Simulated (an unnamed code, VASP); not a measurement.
## SiTe2 in two plane-wave programs

One calculation is typed for both programs; each brings its own data sets. How far apart do they land? The cell is taken from a series of runs on this material, whose earlier steps may have relaxed, scaled, displaced or heated it; both programs get it as it stands.

Method: plane waves, with VASP 6.6.1 beside it; LDA, in the unnamed code.

### Step 1. The structure

The cell holds 3 atoms: 1 Si and 2 Te. Cell: a = 3.680 Å, b = 3.680 Å, c = 20.000 Å, α = 90.0°, β = 90.0°, γ = 120.0°. Vacuum lies along c.

Coordinates:

```xyz
3
Lattice="3.6800 0.0000 0.0000 -1.8400 3.1870 0.0000 0.0000 0.0000 20.0000" Properties=species:S:1:pos:R:3
Si    0.0000    0.0000   10.0000
Te    0.0000    2.1246   11.6560
Te    1.8400    1.0623    8.3440
```

### Step 2. VASP: single point, LDA

A single point takes one fixed geometry, so differences don't come from the geometry; what else differs is listed under the comparison.

Lines of VASP's logs that name or quote its potential files are left out.

Contents of INCAR:

```
SYSTEM = SiTe2
PREC = Accurate
ENCUT = 400
EDIFF = 1E-06
NELM = 120
ISMEAR = 0
SIGMA = 0.1
LREAL = .FALSE.
ALGO = Normal
GGA = PW92
NBANDS = 14
LORBIT = 11
LWAVE = .FALSE.
LCHARG = .FALSE.
ISIF = 2
LDIPOL = .TRUE.
IDIPOL = 3
DIPOL = 0.5 0.5 0.5
LVHAR = .TRUE.
LASPH = .TRUE.
GGA_COMPAT = .FALSE.
NELMDL = -8
```

Contents of POSCAR:

```
SiTe2
1.0
    3.6800000000      0.0000000000      0.0000000000
   -1.8400000000      3.1869700000      0.0000000000
    0.0000000000      0.0000000000     20.0000000000
Si Te
1 2
Direct
    0.0000000000      0.0000000000      0.5000000000
    0.3333333333      0.6666666667      0.5828000000
    0.6666666667      0.3333333333      0.4172000000
```

Contents of KPOINTS:

```
Automatic mesh
0
Gamma
6 6 1
0 0 0
```

Potentials, in the order of the species: Si and Te (LDA family, release 64).

The run is started by

```sh
$ mpirun -np 1 vasp_std
```

Numbers of over 12 decimals in the logs are rounded to 6 here.

The program printed:

```text
[banner, memory and clock lines left out]
running    1 mpi-ranks, on    1 nodes
 distrk:  each k-point on    1 cores,    1 groups
 distr:  one band on    1 cores,    1 groups

 POSCAR found type information on POSCAR SiTe
 POSCAR found :  2 types and       3 ions
|                                                                             |
|               ----> ADVICE to this user running VASP <----                  |
|                                                                             |
|     You enforced a specific xc type in the INCAR file but a different       |
|     [... a line on the potential file left out ...]
|     I HOPE YOU KNOW WHAT YOU ARE DOING!                                     |
|                                                                             |

 LDA part: xc-table for (Slater(with rela. corr.)+PW92), standard interpolation
 POSCAR, INCAR and KPOINTS ok, starting setup
 FFT: planning ... GRIDC
 FFT: planning ... GRID_SOFT
 FFT: planning ... GRID
 WAVECAR not read
 entering main loop
       N       E                     dE             d eps       ncg     rms          rms(c)
DAV:   1     0.912776176802E+02    0.91278E+02   -0.43642E+03   196   0.669E+02
DAV:   2    -0.561679290593E+01   -0.96894E+02   -0.88511E+02   324   0.127E+02
DAV:   3    -0.132130279211E+02   -0.75962E+01   -0.74855E+01   274   0.432E+01
DAV:   4    -0.134708372158E+02   -0.25781E+00   -0.25764E+00   264   0.950E+00
DAV:   5    -0.134797758615E+02   -0.89386E-02   -0.89384E-02   318   0.172E+00
DAV:   6    -0.134800510500E+02   -0.27519E-03   -0.27519E-03   284   0.268E-01
DAV:   7    -0.134800572256E+02   -0.61756E-05   -0.61757E-05   322   0.334E-02
DAV:   8    -0.134800573778E+02   -0.15222E-06   -0.15230E-06   232   0.500E-03    0.983E+00
DAV:   9    -0.133551205181E+02    0.12494E+00   -0.12580E-01   232   0.247E+00    0.527E+00
DAV:  10    -0.133269151238E+02    0.28205E-01   -0.69476E-02   256   0.150E+00    0.659E-01
DAV:  11    -0.133258355402E+02    0.10796E-02   -0.82628E-03   256   0.605E-01    0.311E-01
DAV:  12    -0.133258576522E+02   -0.22112E-04   -0.95427E-04   314   0.180E-01    0.200E-01
DAV:  13    -0.133261156371E+02   -0.25798E-03   -0.46095E-04   238   0.110E-01    0.866E-02
DAV:  14    -0.133261496831E+02   -0.34046E-04   -0.53204E-05   238   0.558E-02    0.238E-02
DAV:  15    -0.133263280833E+02   -0.17840E-03   -0.52262E-05   244   0.316E-02    0.273E-02
DAV:  16    -0.133266642104E+02   -0.33613E-03   -0.88297E-05   232   0.350E-02    0.103E-02
DAV:  17    -0.133267915710E+02   -0.12736E-03   -0.20250E-05   244   0.160E-02    0.680E-03
DAV:  18    -0.133268812702E+02   -0.89699E-04   -0.86621E-06   238   0.988E-03    0.361E-03
DAV:  19    -0.133268872981E+02   -0.60278E-05   -0.20074E-07   200   0.250E-03    0.265E-03
DAV:  20    -0.133268975705E+02   -0.10272E-04   -0.10465E-06   226   0.267E-03    0.151E-03
DAV:  21    -0.133269000167E+02   -0.24462E-05   -0.31744E-07   210   0.183E-03    0.117E-03
DAV:  22    -0.133269069234E+02   -0.69067E-05   -0.21126E-07   188   0.151E-03    0.109E-03
DAV:  23    -0.133269088739E+02   -0.19505E-05   -0.68131E-08   194   0.779E-04    0.757E-04
DAV:  24    -0.133269095173E+02   -0.64346E-06   -0.21967E-08   170   0.475E-04
   1 F= -.13326910E+02 E0= -.13323061E+02  d E =-.769784E-02
```

From OUTCAR (step 2):

```text
ion  position               nearest neighbor table
   1  0.000  0.000  0.500-   2 2.69   3 2.69   3 2.69   2 2.69   3 2.69   2 2.69
   2  0.333  0.667  0.583-   1 2.69   1 2.69   1 2.69
   3  0.667  0.333  0.417-   1 2.69   1 2.69   1 2.69

  LATTYP: Found a hexagonal cell.
 ALAT       =     3.6800000000
 C/A-ratio  =     5.4347826087

 Subroutine GETGRP returns: Found 12 space group operations
 (whereof 12 operations were pure point group operations)

The static configuration has the point symmetry D_3d.

 Found      7 irreducible k-points:

   k-points           NKPTS =      7   k-points in BZ     NKDIM =      7   number of bands    NBANDS=     14

   dimension x,y,z NGX =    24 NGY =   24 NGZ =  140
   dimension x,y,z NGXF=    48 NGYF=   48 NGZF=  280

   ENCUT  =  400.0 eV  29.40 Ry    5.42 a.u.   6.00  6.00 32.61*2*pi/ulx,y,z

   NELECT =      16.0000    total number of electrons

 k-points in reciprocal lattice and weights: Automatic mesh
   0.00000000  0.00000000  0.00000000       0.028
   0.16666667  0.00000000  0.00000000       0.167
   0.33333333  0.00000000  0.00000000       0.167
   0.50000000  0.00000000  0.00000000       0.083
   0.16666667  0.16666667  0.00000000       0.167
   0.33333333  0.16666667  0.00000000       0.333
   0.33333333  0.33333333  0.00000000       0.056

 dipolmoment           0.000000      0.000000     -0.000000 electrons x Angstroem

 average (electrostatic) potential at core
       1 -92.4930       2 -96.1326       3 -96.1326

 E-fermi :  -0.8231

 k-point     1 :       0.0000    0.0000    0.0000
  band No.  band energies     occupation
    ...
      2     -12.9984      2.00000
      3      -7.4241      2.00000
      4      -3.3205      2.00000
      5      -1.2734      2.00000
      6      -1.2734      2.00000
      7      -0.7166      0.13204
      8      -0.7166      0.13202
      9       0.6533      0.00000
     10       2.4705      0.00000
     11       2.4706      0.00000
    ...

 k-point     2 :       0.1667    0.0000    0.0000
  band No.  band energies     occupation
    ...
      3      -7.2770      2.00000
      4      -3.8063      2.00000
      5      -3.1158      2.00000
      6      -2.3684      2.00000
      7      -2.2833      2.00000
      8      -0.6264      0.00542
      9       0.8267      0.00000
     10       2.2557      0.00000
     11       2.9543      0.00000
     12       3.3987      0.00000
    ...

 k-point     3 :       0.3333    0.0000    0.0000
  band No.  band energies     occupation
    ...
      5      -4.3866      2.00000
      6      -3.2579      2.00000
      7      -2.5149      2.00000
      8      -1.2071      2.00000
      9      -0.8846      1.61580
     10       2.3663      0.00000
     11       2.5479      0.00000
     12       3.4795      0.00000
     13       3.5330      0.00000
     14       4.8333      0.00000

  Total        0.2324432      0.2324427     -0.7707287      0.0000000      0.0000000      0.0000000
  in kB        1.5877119      1.5877084     -5.2644900      0.0000000      0.0000000      0.0000000
  external PRESSURE =      -0.6963566 kB  Pullay stress =       0.0000000 kB

  energy-cutoff  :      400.00
  volume of cell :      234.56
      direct lattice vectors                 reciprocal lattice vectors
     3.680000000  0.000000000  0.000000000     0.271739130  0.156888832  0.000000000
    -1.840000000  3.186970000  0.000000000     0.000000000  0.313777663  0.000000000
     0.000000000  0.000000000 20.000000000     0.000000000  0.000000000  0.050000000

 POSITION                                       TOTAL-FORCE (eV/Angst)
 -----------------------------------------------------------------------------------
      0.00000      0.00000     10.00000        -0.000000     -0.000000      0.000000
     -0.00000      2.12465     11.65600        -0.000000      0.000000     -0.228647
      1.84000      1.06232      8.34400         0.000000      0.000000      0.228647
 -----------------------------------------------------------------------------------
    total drift:                               -0.000000      0.000000      0.000000

  FREE ENERGIE OF THE ION-ELECTRON SYSTEM (eV)
  ---------------------------------------------------
  free  energy   TOTEN  =       -13.3269095173 eV

  energy  without entropy=      -13.3192116741  energy(sigma->0) =      -13.32306060

 vacuum level on the upper side and lower side of the slab         3.936         3.936

 total charge
# of ion       s       p       d       tot
------------------------------------------
    1        0.800   0.744   0.000   1.545
    2        1.407   1.937   0.049   3.393
    3        1.407   1.937   0.049   3.393
--------------------------------------------------
tot          3.614   4.619   0.098   8.330

[... 3 further parts left out ...]
```

The run ends at a pressure of -0.07 GPa, with forces up to 0.23 eV/Å.

### Step 3. The unnamed code: single point, LDA

The unnamed code runs on its default PAW (the set named soft_2) files.

The same cell, functional (in two slightly different forms), mesh and smearing now go to the unnamed code, which takes its cutoff from its data sets.

Contents of input.yaml:

```yaml
crystal:
  lattice:
    - [3.68, 0.0, 0.0]
    - [-1.84, 3.18697, 0.0]
    - [0.0, 0.0, 20.0]
  atoms:
    - { symbol: Si, position: [0.0, 0.0, 0.5] }
    - { symbol: Te, position: [0.333333, 0.666667, 0.5828] }
    - { symbol: Te, position: [0.666667, 0.333333, 0.4172] }
  periodic: [true, true, false]
kpoints:
  mp_grid: { grid: [6, 6, 1] }
hamiltonian:
  xc: lda
scf:
  occupations: { method: gaussian, width: 0.1 }
output:
  forces: true
  stress: true
  eigenvalues: true
```

The run is started by

```sh
$ dft run input.yaml --threads 8 --pin off --max-ram 14336MiB --backend cpu --events-out ev --progress --plain --runs-dir out
```

The program printed:

```text
Warning: crystal.periodic: the lattice vector that does not repeat stood 0.000° off the slab's normal, 20.000 Å along it as the deck builds it. The run solves the slab on a vector along the normal, 30.424 Å long, with every atom where it was (on the deck's vector they left 16.69 Å outside them, and the widest stretch free of ions among them is 1.66 Å). A fractional position that the run reports is one of the run's ce [...]
Warning: the atoms were moved onto the symmetric positions of the space group found under crystal.symmetry.tolerance 1.0e-5 (fractional; no operation is sought that the atoms, as they stand in a round, miss by more than twice it, and no atom is moved by as much as it), and the run uses the moved positions. Before a round's move an operation carried an atom to 3.68e-6 Å from where it should land, the largest such dist [...]
crystal.periodic: the lattice vector that does not repeat stood 0.000° off the slab's normal, 20.000 Å along it as the deck builds it. The run solves the slab on a vector along the normal, 30.424 Å long, with every atom where it was (on the deck's vector they left 16.69 Å outside them, and the widest stretch free of ions among them is 1.66 Å). A fractional position that the run reports is one of the run's cell, which [...]
Engine: dft, aarch64-unknown-linux-gnu
Pseudopotentials: kind: paw
Pseudopotential: Si, paw, valence charge 4, recommended cutoff 420 eV (normal), Si.paw
Pseudopotential: Te, paw, valence charge 16, recommended cutoff 420 eV (normal), Te.paw
Functional definition: SPW92
  exchange = slater_x
  correlation = pw_c
Crystal: 3 atoms, lattice volume = 356.814 Å³
Basis set: ecut = 420 eV, 6989 PW (Γ)
Bands: 22, of which v1, the nominal top of the filled ones, is band 18 counted from 1 (17 counted from 0)
Symmetry: 12 space group operations
Space group: P-3m1 (ITA 164), of the structure as read, at distance tolerance 7.1e-5 Å
k-points: 7 of 36
Non-local potential: Si, projectors of the file, l = 0: 2, l = 1: 2, l = 2: 2
Non-local potential: Te, projectors of the file, l = 0: 2, l = 1: 2, l = 2: 2, l = 3: 2
PAW form: soft (Blöchl's): semilocal exchange-correlation on the pseudo side does not see the compensation charge
PAW frozen core: Si, regenerated for the run's functional, and the local potential with it (the file was generated under x = pbe(κ = 0.804, μ = 0.219515), c = pbe(β = 0.066725))
PAW frozen core: Te, regenerated for the run's functional, and the local potential with it (the file was generated under x = pbe(κ = 0.804, μ = 0.219515), c = pbe(β = 0.066725))
PAW one-centre angular grid: Si, 110 points (default); XC on 64 Gauss nodes
PAW one-centre angular grid: Te, 590 points (default); XC on 64 Gauss nodes
Initial density: superposition of atomic densities (neutral atoms: chi_scale 0, normalization atom), corrected by the library's trained network
Initial wavefunctions: pseudopotential atomic-orbital guess
Functional: x = slater, c = lda
SCF iter   1: F=—  HF=-14262.828488 eV  |F-HF|=—  |Δ(HF+E_count)|=         —  Δρ=2.53e-3  dr2=1.70e-2  ethr=1.77e-3  ⟨swp⟩=15.0  Hψ=1274  notcnv=0
preconditioner: auto → LDOS  [insulator: Δε(μ)=0.200 eV  Ē_g=8.553 eV  σ=0.100 eV  W_gap=0.79  n_scr=18 (ndim 8)  ℏωp=7.9 eV  f_vac=0.749  D(μ)=1.35/eV (n_scr^D=8)  ε∞_Penn≈1.8  β→1.0]
SCF iter   2: F=—  HF=-14262.824868 eV  |F-HF|=—  |Δ(HF+E_count)|=   3.62e-3  Δρ=5.35e-4  dr2=1.08e-3  ethr=4.73e-5  ⟨swp⟩=3.1  Hψ=412  notcnv=0
SCF iter   3: F=—  HF=-14262.824353 eV  |F-HF|=—  |Δ(HF+E_count)|=   5.15e-4  Δρ=2.11e-4  dr2=2.22e-4  ethr=3.01e-6  ⟨swp⟩=3.3  Hψ=338  notcnv=0
SCF iter   4: F=—  HF=-14262.824249 eV  |F-HF|=—  |Δ(HF+E_count)|=   1.04e-4  Δρ=5.97e-5  dr2=1.37e-5  ethr=6.17e-7  ⟨swp⟩=3.0  Hψ=335  notcnv=0
SCF iter   5: F=—  HF=-14262.824278 eV  |F-HF|=—  |Δ(HF+E_count)|=   2.92e-5  Δρ=2.28e-5  dr2=3.73e-6  ethr=3.82e-8  ⟨swp⟩=3.4  Hψ=348  notcnv=0
SCF iter   6: F=—  HF=-14262.824277 eV  |F-HF|=—  |Δ(HF+E_count)|=   7.17e-7  Δρ=5.41e-6  dr2=1.98e-7  ethr=1.04e-8  ⟨swp⟩=3.7  Hψ=374  notcnv=0
SCF iter   7: F=-14262.824277 eV  HF=-14262.824277 eV  |F-HF|=9.60e-10  |Δ(HF+E_count)|=   5.87e-9  Δρ=1.05e-6  dr2=6.52e-9  ethr=2.78e-10  ⟨swp⟩=11.1  Hψ=903  notcnv=0
SCF 1 converged in 7 iterations: F = -14262.824277 eV  dr2 = 6.52e-9
  greatest PAW one-centre occupation: 0.999 electrons in one spin orbital (limit 2), on the Te atom at site 2 (counted from 0), in its partial waves of l = 2
SCF converged after 7 iterations
Free energy (F): -14262.824277 eV
Harris-Foulkes:  -14262.824277 eV  (|F-HF|=9.60e-10)
Internal energy: -14262.816503 eV  (E = F + TS)
E sigma→0 (E₀):  -14262.820390 eV
Entropy (-TS):   -0.007774 eV (-2.591 meV/atom)
Fermi energy:    -4.752803 eV
--- Per-component energies (eV) ---
  E_band       = -996.203129
  E_kinetic    = 405.673847
  E_local      = -59635.379052  (includes V_loc(G=0)·N_el)
  E_nonlocal   = -583.235221
  E_hartree    = 29921.273206
  E_xc         = -303.307124
  E_vxc        = -257.894862  (∫ρ·V_xc dr)
  E_paw        = -9505.921313  (= ΣΔE_a)
  E_vpaw       = -767.908702  (= ΣTr[D̂ρ^β])
  E_aug_tail   = -0.000408  (compensation charges beyond the density's cutoff)
  E_ewald      = 25436.637910
  E_core_change = 1.441653  (= ΣΔE_core)
  E_smearing   = -0.007774  (= −TS)
  E_closure    = 0.000000  (closes the sum)
  Σ components = -14262.824277   (vs F -14262.824277, Δ=0.00e0)
--- Forces (eV/Å), atoms counted from 1 ---
  atom   1  Si    -0.00000000     0.00000000     0.00000000
  atom   2  Te    -0.00000000    -0.00000000    -0.26056098
  atom   3  Te     0.00000000     0.00000000     0.26056098
  max |Σ_I F_I| component: 2.89e-18 eV/Å
--- 2D stress c σ (N/m, compression-positive) ---
        0.235793      -0.000000       0.000000
       -0.000000       0.235793       0.000000
        0.000000       0.000000       0.000000
  P = ½ c Tr σ = 0.2358 N/m
--- Band table (eV; the first three rows and the last of 7) ---
  k-point 0: bands = [... 14 lower, -5.1953, -5.1953, -4.6470, -4.6470, -3.2878, -1.4586, -1.4494, -1.4494]
  k-point 1: bands = [... 14 lower, -7.0527, -6.2977, -6.2031, -4.5598, -3.1044, -1.6773, -0.9637, -0.5204]
  k-point 2: bands = [... 14 lower, -8.3149, -7.1760, -6.4510, -5.1391, -4.8141, -1.5378, -1.3651, -0.4394]
  k-point 6: bands = [... 14 lower, -9.5831, -9.4978, -6.5734, -6.5734, -4.5555, -1.0499, -1.0499, -0.5058]
```

Run time: 0.86 s. Hardware: 8 threads of Arm Neoverse V1, shared host; peak memory 0.63 GiB.

In the SCF lines HF is the Harris–Foulkes energy and dr2 the Hartree energy of the density residual, in eV; the loop may stop once dr2 is under the threshold and the program's other checks hold. Hψ counts applications of the Hamiltonian.

### Step 4. Differences

Known differences besides the potentials themselves: the unnamed code cuts the interaction across the vacuum, VASP repeats the sheet with a dipole correction (LDIPOL); the data sets hold 36 valence electrons in the unnamed code (on its default PAW (the set named soft_2) files) and 16 in VASP; the cutoff is 420 eV in the unnamed code and 400 eV in VASP; VASP's log shows a relativistic correction to its local exchange, the unnamed code's none. Total energies have different zeros and are not compared.

Forces (eV/Å; atoms numbered as in POSCAR):

| atom | unnamed code x, y, z | VASP x, y, z |
| --- | --- | --- |
| Si1 | 0.000, 0.000, 0.000 | 0.000, 0.000, 0.000 |
| Te2 | 0.000, 0.000, -0.261 | 0.000, 0.000, -0.229 |
| Te3 | 0.000, 0.000, 0.261 | 0.000, 0.000, 0.229 |

The forces differ by 15 meV/Å r.m.s., which is 14.0 % of the r.m.s. force of 0.108 eV/Å (both taken over all components). Where the cell holds vacuum, a pressure given here is an average over it and none of the material.

### Step 5. Other set-ups

Further runs change the set-up of one program: the unnamed code's method, potentials or start, or VASP's data sets, cutoff or form of LDA. The table gives that difference for each run.

| run | r.m.s. force difference (meV/Å) |
| --- | --- |
| as above | 15 |
| VASP with the data sets Si_sv_GW and Te and a cutoff of 720 eV | 16 |

### Step 6. Results

```
r.m.s. force difference (single point, LDA) : 15 meV/Å
```

What this shows: The r.m.s. force difference is 15 meV/Å (single point, LDA), beyond the 12 meV/Å picked in this series as the mark of a large difference. The data sets hold unlike numbers of valence electrons (36 in the unnamed code and 16 in VASP), so part of the differences may come from the potentials. For single point, LDA, no further run moves any of the tabulated differences by more than a quarter of its size. Such differences can come from data sets, numerical settings and the points named under the comparisons, not from the functional's error against experiment.

[Lines on the potential files, build, host, timing and source positions are cut from VASP's logs without a mark.]

[Logs are printed without paths, hosts, clocks, repeated set-up lines and the standing remarks that a program may print on its own settings, such as how far it seeks lower states.]

[Hosts, paths, dates, database ids (printed as entryN), source tags and the programs' standing remarks are cut or masked in the printed files.]

[VASP runs that did not converge can be left out without a line of their own.]
